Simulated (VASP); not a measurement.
# Lattice of NiO across functionals and dispersion corrections, part 5 of 6

Aim: relax NiO at several levels and hold each cell against experiment. The start is a cell from a database of measured crystal structures.

VASP 6.6.1, plane waves and PAW; the level of theory is named at each step.

Still holding for the runs below: The magnetic order is the lowest of the few collinear ones that converged above; longer or canted patterns were not tried. The cell is doubled for it, so bands and modes from the zone boundary of the chemical cell fold onto Γ and the labels are those of the larger cell.

So far. Step 6 (Relaxation with LDA): It ends with forces that vanish by symmetry and a pressure of 0.18 GPa. The volume lies -7.7 % from that of the database's start, which holds the thermal and zero-point expansion of its experiment. LDA is known to overbind. The cube of equal volume has a = 4.062 Å. The largest moment is 1.08 μB. Step 7 (Relaxation with PBEsol): It ends at 8.731 Å³/atom, -3.8 % from the start, with 0.11 GPa left. The cube of equal volume has a = 4.118 Å. The largest moment is 1.26 μB.

### 8. Relaxation with PBE

This step: PBE, spin-polarised from an antiferromagnetic start; plane waves and PAW (Ni, O) (VASP 6.6.1).

PBE, the usual starting point, adds the gradient of the density.

The input, INCAR:

```
SYSTEM = NiO
PREC = Accurate
ENCUT = 560
EDIFF = 1E-06
NELM = 100
ISMEAR = -1
SIGMA = 0.05
LREAL = .FALSE.
ALGO = Normal
GGA = PE
NBANDS = 24
ISPIN = 2
MAGMOM = 1.56 -1.56 0 0
LASPH = .TRUE.
LMAXMIX = 4
LORBIT = 11
LWAVE = .FALSE.
LCHARG = .FALSE.
KPAR = 4
IBRION = 2
NSW = 60
ISIF = 3
EDIFFG = -0.01
```

The input, POSCAR:

```
NiO
1.0
    0.0000000000      2.0859016414      2.0859016414
    2.0859016414      0.0000000000      2.0859016414
    4.1718032828      4.1718032828      0.0000000000
Ni O
2 2
Direct
    0.0000000000      0.0000000000      0.0000000000
    0.0000000000      0.0000000000      0.5000000000
    0.5000000000      0.5000000000      0.2500000000
    0.5000000000      0.5000000000      0.7500000000
```

The input, KPOINTS:

```
Automatic mesh
0
Gamma
11 11 11
0 0 0
```

PAW data sets: Ni and O (PBE family, release 64).

Launch:

```bash
$ mpirun -np 4 vasp_std
```

The log of the run:

```text
[banner, memory and clock lines left out]
running    4 mpi-ranks, on    1 nodes
[...]
LDA part: xc-table for (Slater+PW92), standard interpolation
 POSCAR, INCAR and KPOINTS ok, starting setup
[...]
entering main loop
       N       E                     dE             d eps       ncg     rms          rms(c)
DAV:   1     0.252098823828E+03    0.25210E+03   -0.15993E+04 14488   0.186E+03
DAV:   2    -0.362770715793E+01   -0.25573E+03   -0.23217E+03 14832   0.373E+02
DAV:   3    -0.272385524130E+02   -0.23611E+02   -0.22585E+02 16504   0.128E+02
DAV:   4    -0.276850359570E+02   -0.44648E+00   -0.44566E+00 15664   0.181E+01
[...]
DAV:  13    -0.234832755610E+02    0.18508E-04   -0.70770E-05 20200   0.932E-02    0.322E-02
DAV:  14    -0.234832807853E+02   -0.52243E-05   -0.34799E-05 17296   0.840E-02    0.177E-02
DAV:  15    -0.234832800361E+02    0.74917E-06   -0.63176E-06 17392   0.397E-02
   1 F= -.23483280E+02 E0= -.23483277E+02  d E =-.234833E+02  mag=    -0.0000
[... from here on, the cycles between the ionic steps are left out ...]
   2 F= -.23486479E+02 E0= -.23486476E+02  d E =-.319924E-02  mag=     0.0000
   3 F= -.23487657E+02 E0= -.23487654E+02  d E =-.437720E-02  mag=    -0.0000
   4 F= -.23487652E+02 E0= -.23487649E+02  d E =-.437234E-02  mag=    -0.0000
   5 F= -.23487758E+02 E0= -.23487754E+02  d E =-.105255E-03  mag=     0.0000
 trial-energy change:   -0.000105  1 .order   -0.000126   -0.000200   -0.000051
 step:   1.2586(harm=  1.2586)  dis= 0.00000  next Energy=   -23.487787 (dE=-0.134E-03)
 reached required accuracy - stopping structural energy minimisation
```

Run time: 4.8 min. Hardware: 4 MPI ranks of AMD EPYC 7R43, shared host; peak memory 1.2 GiB.

OUTCAR, selected parts (step 8):

```text
  Total        0.0259911      0.0259911      0.0259911     -0.0311730      0.0311730      0.0311730
  in kB        1.1323986      1.1323986      1.1323986     -1.3581676      1.3581676      1.3581676
  external PRESSURE =       1.1323986 kB  Pullay stress =       0.0000000 kB

 POSITION                                       TOTAL-FORCE (eV/Angst)
 -----------------------------------------------------------------------------------
      2.09692     -0.00000      2.09692        -0.000000     -0.000000      0.000000
      2.09284      2.09284      0.00407         0.000000      0.000000     -0.000000
      2.09488      2.09488      2.09895         0.000000      0.000000      0.000000
      4.18772      4.18772      2.10303         0.000000     -0.000000     -0.000000
 -----------------------------------------------------------------------------------
    total drift:                                0.000000     -0.000000     -0.000000

  FREE ENERGIE OF THE ION-ELECTRON SYSTEM (eV)
  ---------------------------------------------------
  free  energy   TOTEN  =       -23.4877576265 eV

  energy  without entropy=      -23.4877508772  energy(sigma->0) =      -23.48775425

 magnetization (x)
# of ion       s       p       d       tot
------------------------------------------
    1       -0.009  -0.013   1.371   1.349
    2        0.009   0.013  -1.371  -1.349
    3        0.000   0.000   0.000   0.000
    4        0.000   0.000   0.000   0.000
--------------------------------------------------
tot          0.000   0.000   0.000   0.000

[... 2 parts as in an earlier step ...]

[... 2 further parts left out ...]
[key lines of the parts left out:]
E-fermi :   7.7343
```

The steps of the relaxation:

```
step  energy less that of the first step (eV)  largest force (eV/Å)  pressure (GPa)  volume (Å³)
   1                                   0.0000                0.0000            2.59        36.30
   2                                  -0.0032                0.0000           -1.53        37.08
   3                                  -0.0044                0.0000            0.01        36.82
   4                                  -0.0044                0.0000           -0.20        36.83
   5                                  -0.0045                0.0000            0.11        36.77
```

```
     cell as run  before  after  change
           a (Å)   2.950  2.965  +0.5 %
           b (Å)   2.950  2.965  +0.5 %
           c (Å)   5.900  5.919  +0.3 %
           α (°)   60.00  59.94  -0.1 %
           β (°)   60.00  59.94  -0.1 %
volume (Å³/atom)    9.08   9.19  +1.3 %
```

The relaxed structure:

```
Ni O
1.0
     0.00000    2.09692    2.09692
     2.09692    0.00000    2.09692
     4.18568    4.18568    0.00815
Ni O
2 2
Direct
  0.00000 0.00000 0.00000
  0.00000 0.00000 0.50000
  0.50000 0.50000 0.25000
  0.50000 0.50000 0.75000
```

Spin moment in the PAW sphere by atom:

```
atom  spin moment in the PAW sphere (μB)
 Ni1                                1.35
 Ni2                               -1.35
  O3                                0.00
  O4                                0.00
```

It ends at 9.193 Å³/atom, +1.3 % from the start, with 0.11 GPa left. The cube of equal volume has a = 4.190 Å. The largest moment is 1.35 μB.

### 9. Relaxation with r2SCAN

This step: r2SCAN, spin-polarised from an antiferromagnetic start; plane waves and PAW (Ni, O) (VASP 6.6.1).

r2SCAN adds the kinetic-energy density, costs more than a GGA and is run with LASPH.

INCAR, as its differences from that of step 8:

```diff
@@ -9,3 +9,4 @@
 ALGO = Normal
-GGA = PE
+METAGGA = R2SCAN
+LASPH = .TRUE.
 NBANDS = 24
@@ -13,3 +14,2 @@
 MAGMOM = 1.56 -1.56 0 0
-LASPH = .TRUE.
 LMAXMIX = 4
```

POSCAR is that of step 8.

KPOINTS is that of step 8.

Launch:

```bash
$ mpirun -np 4 vasp_std
```

The log of the run:

```text
[banner, memory and clock lines left out]
running    4 mpi-ranks, on    1 nodes
[...]
[... a notice as in an earlier step ...]

 LDA part: xc-table for (None), standard interpolation
 POSCAR, INCAR and KPOINTS ok, starting setup
[...]
entering main loop
       N       E                     dE             d eps       ncg     rms          rms(c)
DAV:   1     0.236917688845E+03    0.23692E+03   -0.16369E+04 14488   0.191E+03
DAV:   2    -0.254594381659E+02   -0.26238E+03   -0.23835E+03 14848   0.382E+02
DAV:   3    -0.498409841314E+02   -0.24382E+02   -0.23390E+02 16384   0.133E+02
DAV:   4    -0.503137248479E+02   -0.47274E+00   -0.47171E+00 15808   0.188E+01
[...]
DAV:  14    -0.405656874622E+02   -0.15576E-05   -0.14080E-05 18680   0.589E-02    0.116E-02
DAV:  15    -0.405656936540E+02   -0.61918E-05   -0.12450E-06 10136   0.239E-02    0.524E-03
DAV:  16    -0.405656927766E+02    0.87744E-06   -0.14157E-06  7680   0.118E-02
   1 F= -.40565693E+02 E0= -.40565693E+02  d E =-.405657E+02  mag=    -0.0000
[...]
DAV:   9    -0.405663910402E+02    0.10456E-05   -0.10240E-06  7344   0.116E-02    0.119E-03
DAV:  10    -0.405663910244E+02    0.15729E-07   -0.11878E-07  7240   0.368E-03
   2 F= -.40566391E+02 E0= -.40566391E+02  d E =-.698248E-03  mag=    -0.0000
 trial-energy change:   -0.000698  1 .order   -0.000599   -0.004198    0.002999
 step:   0.6030(harm=  0.5833)  dis= 0.00000  next Energy=   -40.566980 (dE=-0.129E-02)
[...]
N       E                     dE             d eps       ncg     rms          rms(c)
DAV:   1    -0.405730954959E+02   -0.67045E-02   -0.10748E-01 14784   0.469E+00    0.590E-01
DAV:   2    -0.405675067836E+02    0.55887E-02   -0.15003E-02 16384   0.233E+00    0.363E-01
DAV:   3    -0.405671466934E+02    0.36009E-03   -0.82370E-04 18528   0.373E-01    0.205E-01
DAV:   4    -0.405670355786E+02    0.11111E-03   -0.11827E-04 16912   0.132E-01    0.804E-02
DAV:   5    -0.405669837514E+02    0.51827E-04   -0.15606E-05 24080   0.127E-01    0.269E-02
DAV:   6    -0.405669791428E+02    0.46087E-05   -0.21580E-05 17992   0.957E-02    0.107E-02
DAV:   7    -0.405669785178E+02    0.62499E-06   -0.17662E-06 10328   0.203E-02
   3 F= -.40566979E+02 E0= -.40566979E+02  d E =-.128574E-02  mag=     0.0000
[...]
reached required accuracy - stopping structural energy minimisation
```

Wall time 13 min (4 MPI ranks); peak memory 1.3 GiB; 52 min of CPU time.

Parts of OUTCAR (step 9):

```text
  Total        0.0280891      0.0280891      0.0280891     -0.0347163      0.0347163      0.0347163
  in kB        1.2487589      1.2487589      1.2487589     -1.5433837      1.5433837      1.5433837
  external PRESSURE =       1.2487589 kB  Pullay stress =       0.0000000 kB

 POSITION                                       TOTAL-FORCE (eV/Angst)
 -----------------------------------------------------------------------------------
      0.00000      0.00000      0.00000         0.000000     -0.000000     -0.000000
      2.08013      2.08013      0.00140         0.000000      0.000000     -0.000000
      2.08083      2.08083      2.08223         0.000000      0.000000      0.000000
      4.16096      4.16096      2.08363        -0.000000     -0.000000     -0.000000
 -----------------------------------------------------------------------------------
    total drift:                                0.000000     -0.000000     -0.000000

  FREE ENERGIE OF THE ION-ELECTRON SYSTEM (eV)
  ---------------------------------------------------
  free  energy   TOTEN  =       -40.5669785178 eV

  energy  without entropy=      -40.5669785177  energy(sigma->0) =      -40.56697852

 magnetization (x)
# of ion       s       p       d       tot
------------------------------------------
    1       -0.007  -0.013   1.575   1.556
    2        0.007   0.013  -1.575  -1.556
    3        0.000   0.000   0.000   0.000
    4        0.000   0.000   0.000   0.000
--------------------------------------------------
tot          0.000   0.000   0.000   0.000

[... 2 parts as in an earlier step ...]

[... 2 further parts left out ...]
[key lines of the parts left out:]
E-fermi :   8.0759
```

The steps of the relaxation:

```
step  energy less that of the first step (eV)  largest force (eV/Å)  pressure (GPa)  volume (Å³)
   1                                   0.0000                0.0000           -1.48        36.30
   2                                  -0.0007                0.0000            1.14        35.87
   3                                  -0.0013                0.0000            0.12        36.04
```

```
     cell as run  before  after  change
           a (Å)   2.950  2.944  -0.2 %
           b (Å)   2.950  2.944  -0.2 %
           c (Å)   5.900  5.883  -0.3 %
           α (°)   60.00  59.98  -0.0 %
           β (°)   60.00  59.98  -0.0 %
volume (Å³/atom)    9.08   9.01  -0.7 %
```

The relaxed structure:

```xyz
4
Lattice="0.0000 2.0815 2.0815 2.0815 0.0000 2.0815 4.1603 4.1603 0.0028" Properties=species:S:1:pos:R:3 pbc="T T T"
Ni    0.0000    0.0000    0.0000
Ni    2.0801    2.0801    0.0014
O     2.0808    2.0808    2.0822
O     4.1610    4.1610    2.0836
```

It ends at 9.010 Å³/atom, -0.7 % from the start, with 0.12 GPa left. The cube of equal volume has a = 4.162 Å. The largest moment is 1.56 μB.

### 10. Relaxation with PBE + D3(BJ)

This step: PBE with D3(BJ), spin-polarised from an antiferromagnetic start; plane waves and PAW (Ni, O) (VASP 6.6.1).

A dispersion term adds the long-range attraction that semilocal functionals lack. D3 with Becke-Johnson damping keeps a finite attraction at short range.

INCAR, as its differences from that of step 9:

```diff
@@ -9,4 +9,4 @@
 ALGO = Normal
-METAGGA = R2SCAN
-LASPH = .TRUE.
+GGA = PE
+IVDW = 12
 NBANDS = 24
@@ -14,2 +14,3 @@
 MAGMOM = 1.56 -1.56 0 0
+LASPH = .TRUE.
 LMAXMIX = 4
```

POSCAR is that of step 9.

KPOINTS is that of step 9.

Launch:

```bash
$ mpirun -np 4 vasp_std
```

The log of the run:

```text
[... set-up lines as in an earlier step ...]
 entering main loop
       N       E                     dE             d eps       ncg     rms          rms(c)
[... 15 cycles as in an earlier step ...]
   1 F= -.24548552E+02 E0= -.24548548E+02  d E =-.245486E+02  mag=    -0.0000
[...]
2 F= -.24548629E+02 E0= -.24548626E+02  d E =-.773168E-04  mag=     0.0000
[...]
3 F= -.24548798E+02 E0= -.24548795E+02  d E =-.246821E-03  mag=     0.0000
[...]
4 F= -.24548973E+02 E0= -.24548970E+02  d E =-.174349E-03  mag=    -0.0000
 trial-energy change:   -0.000174  1 .order   -0.000181   -0.000212   -0.000149
 step:   3.0524(harm=  3.0524)  dis= 0.00000  next Energy=   -24.549158 (dE=-0.359E-03)
 reached required accuracy - stopping structural energy minimisation
```

The job ended after 3.9 min (4 MPI ranks; peak memory 1.3 GiB).

OUTCAR, selected parts (step 10):

```text
 Edisp (eV)   -1.06732

 Edisp (eV)   -1.06718

  Total       0.03316     0.03316     0.03316    -0.03470     0.03470     0.03470
  in kB       1.46710     1.46710     1.46710    -1.53563     1.53563     1.53563
  external pressure =        1.47 kB  Pullay stress =        0.00 kB

 POSITION                                       TOTAL-FORCE (eV/Angst)
 -----------------------------------------------------------------------------------
      4.16380      4.16380      0.00875         0.000000     -0.000000      0.000000
      4.16817      2.08190      2.09065        -0.000000      0.000000     -0.000000
      2.08409      2.08409      2.08846         0.000000      0.000000     -0.000000
      4.16599      4.16599      2.09284        -0.000000     -0.000000      0.000000
 -----------------------------------------------------------------------------------
    total drift:                                0.000000      0.000000     -0.000000

  FREE ENERGIE OF THE ION-ELECTRON SYSTEM (eV)
  ---------------------------------------------------
  free  energy   TOTEN  =       -24.5489727403 eV

  energy  without entropy=      -24.5489665890  energy(sigma->0) =      -24.54896966

 magnetization (x)
# of ion       s       p       d       tot
------------------------------------------
    1       -0.010  -0.014   1.363   1.340
    2        0.010   0.014  -1.363  -1.340
    3        0.000   0.000   0.000   0.000
    4        0.000   0.000   0.000   0.000
--------------------------------------------------
tot          0.000   0.000   0.000   0.000

[... 2 parts as in an earlier step ...]

[... 2 further parts left out ...]
[key lines of the parts left out:]
E-fermi :   7.9639
```

Spin moment in the PAW sphere by atom:

```
atom  spin moment in the PAW sphere (μB)
 Ni1                                1.34
 Ni2                               -1.34
  O3                                0.00
  O4                                0.00
```

It ends at 9.052 Å³/atom, -0.3 % from the start, with 0.15 GPa left. The cube of equal volume has a = 4.168 Å. The largest moment is 1.34 μB. Against plain PBE, the dispersion term moves a by -0.5 %.

### 11. Relaxation with r2SCAN + rVV10

This step: r2SCAN with rVV10, spin-polarised from an antiferromagnetic start; plane waves and PAW (Ni, O) (VASP 6.6.1).

LUSE_VDW switches on a nonlocal correlation term for dispersion.

INCAR, as its differences from that of step 10:

```diff
@@ -9,4 +9,8 @@
 ALGO = Normal
-GGA = PE
-IVDW = 12
+METAGGA = R2SCAN
+LUSE_VDW = .TRUE.
+IVDW_NL = 2
+BPARAM = 11.95
+CPARAM = 0.0093
+LASPH = .TRUE.
 NBANDS = 24
@@ -14,3 +18,2 @@
 MAGMOM = 1.56 -1.56 0 0
-LASPH = .TRUE.
 LMAXMIX = 4
```

POSCAR is that of step 10.

KPOINTS is that of step 10.

Launch:

```bash
$ mpirun -np 4 vasp_std
```

The log of the run:

```text
[banner, memory and clock lines left out]
running    4 mpi-ranks, on    1 nodes
[...]
|                                                                             |
|               ----> ADVICE to this user running VASP <----                  |
|                                                                             |
|     You have switched on vdW-DFT.                                           |
|     This routine was written and supplied by Jiri Klimes. We recommend      |
|     that you carefully read and cite the following publications:            |
|       J. Klimes, D.R. Bowler, A. Michelides                                 |
|          J. Phys.: Cond Matt. 22 022201 (2010)                              |
|       J. Klimes, D.R. Bowler, A. Michelides                                 |
|          Phys. Rev. B. 83, 195131 (2011)                                    |
|     and references therein.                                                 |
|                                                                             |

[...]
Total rVV10 correction in eV:      0.7924196    34.4402069
Total rVV10 correction in eV:      0.7924196    34.4402069
Total rVV10 correction in eV:      0.7924196    34.4402069
Total rVV10 correction in eV:      0.7924196    34.4402069
DAV:   9    -0.397719622358E+02   -0.11325E-05   -0.87515E-07  7248   0.102E-02    0.118E-03
Total rVV10 correction in eV:      0.7924161    34.4402069
Total rVV10 correction in eV:      0.7924161    34.4402069
Total rVV10 correction in eV:      0.7924161    34.4402069
Total rVV10 correction in eV:      0.7924161    34.4402069
DAV:  10    -0.397719624762E+02   -0.24039E-06   -0.11622E-07  7168   0.354E-03
Total rVV10 correction in eV:      0.7924153    34.4402069
Total rVV10 correction in eV:      0.7924153    34.4402069
Total rVV10 correction in eV:      0.7924153    34.4402069
Total rVV10 correction in eV:      0.7924153    34.4402069
Total rVV10 correction in eV:      0.7924164    34.4402069
Total rVV10 correction in eV:      0.7924164    34.4402069
Total rVV10 correction in eV:      0.7924164    34.4402069
Total rVV10 correction in eV:      0.7924164    34.4402069
   3 F= -.39771962E+02 E0= -.39771962E+02  d E =-.602077E-02  mag=    -0.0000
[...]
reached required accuracy - stopping structural energy minimisation
```

Elapsed: 16 min, on 4 MPI ranks; peak memory 1.8 GiB; 64 min of CPU time.

OUTCAR, selected parts (step 11):

```text
  Total        0.0096333      0.0096333      0.0096333     -0.0377315      0.0377315      0.0377315
  in kB        0.4318744      0.4318744      0.4318744     -1.6915484      1.6915484      1.6915484
  external PRESSURE =       0.4318744 kB  Pullay stress =       0.0000000 kB

 POSITION                                       TOTAL-FORCE (eV/Angst)
 -----------------------------------------------------------------------------------
      0.00000      0.00000      0.00000         0.000000      0.000000     -0.000000
      2.07436      2.07436      0.00134        -0.000000      0.000000     -0.000000
      2.07503      2.07503      2.07636         0.000000      0.000000      0.000000
      4.14938      4.14938      2.07770        -0.000000     -0.000000     -0.000000
 -----------------------------------------------------------------------------------
    total drift:                                0.000000     -0.000000     -0.000000

  FREE ENERGIE OF THE ION-ELECTRON SYSTEM (eV)
  ---------------------------------------------------
  free  energy   TOTEN  =       -39.7719624762 eV

  energy  without entropy=      -39.7719624762  energy(sigma->0) =      -39.77196248

 magnetization (x)
# of ion       s       p       d       tot
------------------------------------------
    1       -0.007  -0.013   1.572   1.552
    2        0.007   0.013  -1.572  -1.552
    3        0.000   0.000   0.000   0.000
    4        0.000   0.000   0.000   0.000
--------------------------------------------------
tot          0.000  -0.000   0.000  -0.000

[... 2 parts as in an earlier step ...]

[... 2 further parts left out ...]
[key lines of the parts left out:]
E-fermi :   8.1282
```

Spin moment in the PAW sphere by atom:

```
atom  spin moment in the PAW sphere (μB)
 Ni1                                1.55
 Ni2                               -1.55
  O3                                0.00
  O4                                0.00
```

It ends at 8.935 Å³/atom, -1.6 % from the start, with 0.04 GPa left. The cube of equal volume has a = 4.150 Å. The largest moment is 1.55 μB. Against plain r2SCAN, the dispersion term moves a by -0.3 %.

[end of part 5 of 6]

[Lines on the potential files, build, host, timing and source positions are cut from VASP's logs without a mark.]

[Logs are printed without paths, hosts, clocks, repeated set-up lines and the standing remarks that a program may print on its own settings, such as how far it seeks lower states.]

[Hosts, paths, dates, database ids (printed as entryN), source tags and the programs' standing remarks are cut or masked in the printed files.]

[A measured line is paired with the nearest computed mode of its activity, which favours agreement.]

[In band tables of VASP the shares of atoms and orbitals are scaled to a sum of 1 inside the atoms' spheres.]
